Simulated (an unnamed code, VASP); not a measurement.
## Cross-check of Si between VASP and the unnamed code

One calculation is typed for both programs; each brings its own data sets. How far apart do they land? The cell is taken from a series of runs on this material, whose earlier steps may have relaxed, scaled, displaced or heated it; both programs get it as it stands.

Program: the unnamed code. Level of theory: plane waves, with VASP 6.6.1 beside it; PBE with D4. Results are calculated unless marked as measured.

### 1. The starting structure

The cell holds 26 atoms: 26 Si. Its edges and angles: a = 13.917 Å, b = 13.917 Å, c = 16.170 Å, α = 90.0°, β = 90.0°, γ = 120.0°. It derives from Si (silicene). Vacuum lies along c.

### 2. The unnamed code: single point, PBE with D4, pair 1

The unnamed code runs on its default PAW (the set named soft_2) files.

With cell and atoms fixed, the geometry can't cause a difference; cores, projectors, grids and the points listed under the comparison can.

Input file input.yaml:

```yaml
crystal:
  lattice:
    - [13.9174, 0.0, 0.0]
    - [-6.9587, 12.05282, 0.0]
    - [0.0, 0.0, 16.17]
  atoms:
    - { symbol: Si, position: [0.13367, 0.19487, 0.42842] }
    - { symbol: Si, position: [0.18429, 0.05716, 0.41] }
    - { symbol: Si, position: [0.21773, 0.49104, 0.4282] }
    - { symbol: Si, position: [0.25257, 0.36081, 0.36434] }
    - { symbol: Si, position: [0.27321, 0.78229, 0.42818] }
    - { symbol: Si, position: [0.33338, 0.66675, 0.37284] }
    - { symbol: Si, position: [0.37243, 0.11352, 0.4201] }
    - { symbol: Si, position: [0.40931, 0.97027, 0.4076] }
    - { symbol: Si, position: [0.42467, 0.39959, 0.41897] }
    - { symbol: Si, position: [0.49308, 0.28696, 0.36977] }
    - { symbol: Si, position: [0.5091, 0.72684, 0.42815] }
    - { symbol: Si, position: [0.5608, 0.59061, 0.40762] }
    - { symbol: Si, position: [0.60027, 0.02489, 0.41906] }
    - { symbol: Si, position: [0.63936, 0.89187, 0.36423] }
    - { symbol: Si, position: [0.66654, 0.33334, 0.42601] }
    - { symbol: Si, position: [0.71292, 0.20606, 0.37022] }
    - { symbol: Si, position: [0.74094, 0.62761, 0.41978] }
    - { symbol: Si, position: [0.79379, 0.50681, 0.36992] }
    - { symbol: Si, position: [0.80511, 0.93879, 0.42871] }
    - { symbol: Si, position: [0.8729, 0.81577, 0.4103] }
    - { symbol: Si, position: [0.88667, 0.25893, 0.41988] }
    - { symbol: Si, position: [0.94292, 0.12704, 0.41006] }
    - { symbol: Si, position: [0.97484, 0.57534, 0.41898] }
    - { symbol: Si, position: [0.0297, 0.43913, 0.40777] }
    - { symbol: Si, position: [0.06129, 0.86641, 0.42848] }
    - { symbol: Si, position: [0.10814, 0.74738, 0.36432] }
kpoints:
  mp_grid: { grid: [3, 3, 1] }
hamiltonian:
  xc: pbe
  dispersion: d4
scf:
  occupations: { method: fermi_dirac, width: 0.025 }
output:
  forces: true
  eigenvalues: true
  write_density: true
  write_potential: true
  volumetric_format: npy
```

On the command line:

```sh
dft run input.yaml --threads 4 --pin off --max-ram 15872MiB --backend cpu --events-out ev --progress --plain --runs-dir out
```

Numbers of over 12 decimals in the logs are rounded to 6 here.

Log:

```text
Engine: dft, aarch64-unknown-linux-gnu
Pseudopotentials: kind: paw
Pseudopotential: Si, paw, valence charge 4, recommended cutoff 420 eV (normal), Si.paw
Functional definition: PBE
  parameter kappa = 0.804
  parameter beta = 0.066725
  exchange = pbe_x(kappa = kappa, mu = beta*pi^2/3)
  correlation = pbe_c(beta = beta)
Crystal: 26 atoms, lattice volume = 2712.419 Å³
Basis set: ecut = 420 eV, 53041 PW (Γ), exchange–correlation on 192×192×240 points (8 copies of the dense FFT grid, shifted against one another)
Bands: 78, of which v1, the nominal top of the filled ones, is band 52 counted from 1 (51 counted from 0)
Symmetry: 1 space group operations
Space group: P1 (ITA 1), of the structure as read, at distance tolerance 1.4e-4 Å
k-points: 5 of 9 (time reversal used)
Non-local potential: Si, projectors of the file, l = 0: 2, l = 1: 2, l = 2: 2
PAW form: soft (Blöchl's): semilocal exchange-correlation on the pseudo side does not see the compensation charge
PAW one-centre angular grid: Si, 110 points (default); XC on 64 Gauss nodes
Initial density: superposition of atomic densities (neutral atoms: chi_scale 0, normalization atom), corrected by the library's trained network
Initial wavefunctions: pseudopotential atomic-orbital guess
Functional: x = pbe(κ = 0.804, μ = 0.219515), c = pbe(β = 0.066725)
SCF iter   1: F=—  HF=-16518.161575 eV  |F-HF|=—  |Δ(HF+E_count)|=         —  Δρ=1.50e-3  dr2=1.68e-1  ethr=1.77e-3  ⟨swp⟩=8.0  Hψ=2154  notcnv=0  defer=12
preconditioner: auto → Resta (q_TF=auto, 1.584 Å⁻¹)  ε∞=2.2  [insulator: Δε(μ)=0.134 eV  Ē_g=6.674 eV  σ=0.025 eV  W_gap=0.87  n_scr=200 (ndim 8)  ℏωp=7.3 eV  f_vac=0.668  D(μ)=2.13/eV (n_scr^D=0)  ε∞_Penn≈2.2  vacuum switching on, ρ_ref=3.2e-3 e/Å³]
SCF iter   2: F=—  HF=-16518.170944 eV  |F-HF|=—  |Δ(HF+E_count)|=   9.37e-3  Δρ=7.29e-4  dr2=7.18e-2  ethr=1.61e-4  ⟨swp⟩=4.0  Hψ=798  notcnv=0  defer=79
preconditioner: auto → LDOS  [insulator: Δε(μ)=0.101 eV  Ē_g=6.669 eV  σ=0.025 eV  W_gap=0.77  n_scr=200 (ndim 8)  ℏωp=7.3 eV  f_vac=0.661  D(μ)=3.66/eV (n_scr^D=2)  ε∞_Penn≈2.2  β→1.0]
SCF iter   3: F=—  HF=-16518.167707 eV  |F-HF|=—  |Δ(HF+E_count)|=   3.24e-3  Δρ=3.38e-4  dr2=1.55e-2  ethr=6.90e-5  ⟨swp⟩=3.6  Hψ=561  notcnv=0  defer=79
SCF iter   4: F=—  HF=-16518.166601 eV  |F-HF|=—  |Δ(HF+E_count)|=   1.11e-3  Δρ=9.51e-5  dr2=1.08e-3  ethr=1.49e-5  ⟨swp⟩=2.6  Hψ=556  notcnv=0  defer=79
SCF iter   5: F=—  HF=-16518.166716 eV  |F-HF|=—  |Δ(HF+E_count)|=   1.15e-4  Δρ=3.58e-5  dr2=1.63e-4  ethr=1.03e-6  ⟨swp⟩=2.0  Hψ=465  notcnv=0  defer=79
SCF iter   6: F=—  HF=-16518.166719 eV  |F-HF|=—  |Δ(HF+E_count)|=   2.77e-6  Δρ=1.05e-5  dr2=8.04e-6  ethr=1.57e-7  ⟨swp⟩=2.0  Hψ=571  notcnv=0  defer=79
SCF iter   7: F=—  HF=-16518.166829 eV  |F-HF|=—  |Δ(HF+E_count)|=   1.10e-4  Δρ=3.05e-6  dr2=6.43e-7  ethr=7.74e-9  ⟨swp⟩=2.8  Hψ=628  notcnv=0  defer=79
SCF iter   8: F=-16518.166830 eV  HF=-16518.166829 eV  |F-HF|=1.00e-7  |Δ(HF+E_count)|=   5.80e-7  Δρ=8.50e-7  dr2=2.96e-8  ethr=9.62e-11  ⟨swp⟩=24.8  Hψ=4094  notcnv=0
SCF 1 converged in 8 iterations: F = -16518.166830 eV  dr2 = 2.96e-8
  greatest PAW one-centre occupation: 0.670 electrons in one spin orbital (limit 2), on the Si atom at site 13 (counted from 0), in its partial waves of l = 0
SCF converged after 8 iterations
Free energy (F): -16518.166830 eV
Harris-Foulkes:  -16518.166829 eV  (|F-HF|=1.00e-7)
Internal energy: -16518.160100 eV  (E = F + TS)
E sigma→0 (E₀):  -16518.163465 eV
Entropy (-TS):   -0.006730 eV (-0.259 meV/atom)
Fermi energy:    -2.492311 eV
--- Per-component energies (eV) ---
  E_band       = -736.972871
  E_kinetic    = 990.421335
  E_local      = -12004.446277  (includes V_loc(G=0)·N_el)
  E_nonlocal   = 674.987901
  E_hartree    = 5415.033142
  E_xc         = -1403.148171
  E_vxc        = -1170.785214  (∫ρ·V_xc dr)
  E_paw        = -13324.768122  (= ΣΔE_a)
  E_vpaw       = -57.216329  (= ΣTr[D̂ρ^β])
  E_aug_tail   = 0.000171  (compensation charges beyond the density's cutoff)
  E_ewald      = 3139.325612
  E_disp       = -5.565690  (pairwise vdW)
  E_smearing   = -0.006730  (= −TS)
  E_closure    = -0.000000  (closes the sum)
  Σ components = -16518.166830   (vs F -16518.166830, Δ=0.00e0)
--- Forces (eV/Å), atoms counted from 1 ---
  atom   1  Si    -0.08312755    -0.89228729    -0.26528646
  atom   2  Si    -0.17805010    -0.07387435     0.04342292
  atom   3  Si    -0.53250860    -0.20450249    -0.68945197
  atom   4  Si     0.14052173     0.14854976     0.94403835
  atom   5  Si     0.09005559     0.56414058    -0.68897838
  atom   6  Si    -0.00053978    -0.00348237     0.88158449
  atom   7  Si    -0.51812396    -0.46046091    -0.09675419
  atom   8  Si     0.50107563    -0.14581799     0.01054598
  atom   9  Si     0.19479486     0.54622357    -0.66825631
  atom  10  Si     0.10020436     0.27031383     0.78450062
  atom  11  Si     0.44204602    -0.35916974    -0.69032868
  atom  12  Si    -0.37789614    -0.35998056     0.00673484
  atom  13  Si    -0.57180138    -0.09867749    -0.66637662
  atom  14  Si    -0.19524229     0.04564534     0.95002212
  atom  15  Si     0.00267788    -0.00082624    -1.05846619
  atom  16  Si    -0.28243496    -0.04564756     0.77594963
  atom  17  Si    -0.13081171     0.68073198    -0.08477708
  atom  18  Si     0.18231271    -0.22208462     0.77733367
  atom  19  Si     0.81384322     0.36958627    -0.27457053
  atom  20  Si     0.02245657     0.19310909     0.03499309
  atom  21  Si     0.65097429    -0.22403623    -0.08660564
  atom  22  Si     0.14966011    -0.11500597     0.04198959
  atom  23  Si     0.37959131    -0.44782994    -0.66198986
  atom  24  Si    -0.12243376     0.51212157     0.00299352
  atom  25  Si    -0.73233640     0.51402868    -0.26607055
  atom  26  Si     0.05509245    -0.19076744     0.94385108
  max |Σ_I F_I| component: 4.74e-5 eV/Å
--- Band table (eV; the first three rows and the last of 5) ---
  k-point 0: bands = [... 48 lower, -3.2427, -3.2413, -2.9930, -2.9916, -2.0858, -1.9281, -1.9257, -1.8451, ... 22 higher]
  k-point 1: bands = [... 48 lower, -3.3956, -3.2233, -3.0787, -2.8923, -2.1174, -2.0118, -1.8953, -1.8404, ... 22 higher]
  k-point 2: bands = [... 48 lower, -3.3959, -3.2235, -3.0786, -2.8926, -2.1171, -2.0128, -1.8944, -1.8393, ... 22 higher]
  k-point 4: bands = [... 48 lower, -3.3948, -3.2234, -3.0782, -2.8926, -2.1178, -2.0111, -1.8962, -1.8398, ... 22 higher]
```

It took 61 s on 4 threads of Arm Neoverse V1, shared host; peak memory 4.3 GiB.

[end of part 1 of 3]

[Lines on the potential files, build, host, timing and source positions are cut from VASP's logs without a mark.]

[Logs are printed without paths, hosts, clocks, repeated set-up lines and the standing remarks that a program may print on its own settings, such as how far it seeks lower states.]

[Hosts, paths, dates, database ids (printed as entryN), source tags and the programs' standing remarks are cut or masked in the printed files.]

[VASP runs that did not converge can be left out without a line of their own.]
